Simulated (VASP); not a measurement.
VASP runs on ZnSe (space group F-43m) share one base input (PBE GGA, plane waves, VASP's PBE PAW potentials (set 64)) and change the settings named in each case.

KPOINTS:
```
Automatic
0
G
 5 5 5
```

POSCAR:
```
ZnSe
5.664890
  0.0000000000   0.5000000000   0.5000000000
  0.5000000000   0.0000000000   0.5000000000
  0.5000000000   0.5000000000   0.0000000000
Zn Se
1 1
Cartesian
  0.0000000000   0.0000000000   0.0000000000
  0.7500000000   0.7500000000   0.7500000000
```

### INCAR
```
! general
SYSTEM  = ZnSe
PREC    = Accurate
ENCUT   = 300
LREAL   = F
LASPH   = T

! electronic loop
EDIFF   = 1E-6
NELM    = 100
ALGO    = Normal
LMAXMIX = 4

! smearing
ISMEAR  = 0
SIGMA   = 0.01

! functional
GGA     = PE

! ions
ISIF    = 2

! output
LWAVE   = F
LCHARG  = F
```

POTCAR, in this order: Zn Se (PBE.64 set). Program: vasp_std.

**Question.** The input is changed, and against the base run the pressure rises by 4.08 GPa; the band gap increases by 1.38 eV. What was changed between the two runs?
(A) AEXX = 0.25, HFSCREEN = 0.2, ISYM = 3, LHFCALC = .TRUE., PRECFOCK = Fast, KPOINTS 2×2×2 Γ-centred mesh
(B) KPOINTS 2×2×2 Γ-centred mesh
(C) KPOINTS 4×4×4 Γ-centred mesh
(D) GGA removed, GGA_COMPAT = .FALSE., LNONCOLLINEAR = .TRUE., LSORBIT = .TRUE., MAGMOM = 0.0 0.0 0.0 0.0 0.0 0.0, POTCAR Zn Se (LDA.64 set), program vasp_ncl

**Answer.** A, AEXX = 0.25, HFSCREEN = 0.2, ISYM = 3, LHFCALC = .TRUE., PRECFOCK = Fast, KPOINTS 2×2×2 Γ-centred mesh

At this cut-off the stress carries a Pulay error, which pulls relaxed volumes low. The 2×2×2 mesh is too coarse for a converged pressure, so the rise in pressure mixes mesh error with the change of functional and shouldn't be read as the hybrid's own effect. ZnSe's gap is direct at Γ, which both meshes include, so the wider gap is mainly due to the exact exchange.

The structure comes from a computed database's ZnSe entry; how it stands against other phases isn't given here. The cell was not relaxed at this level.
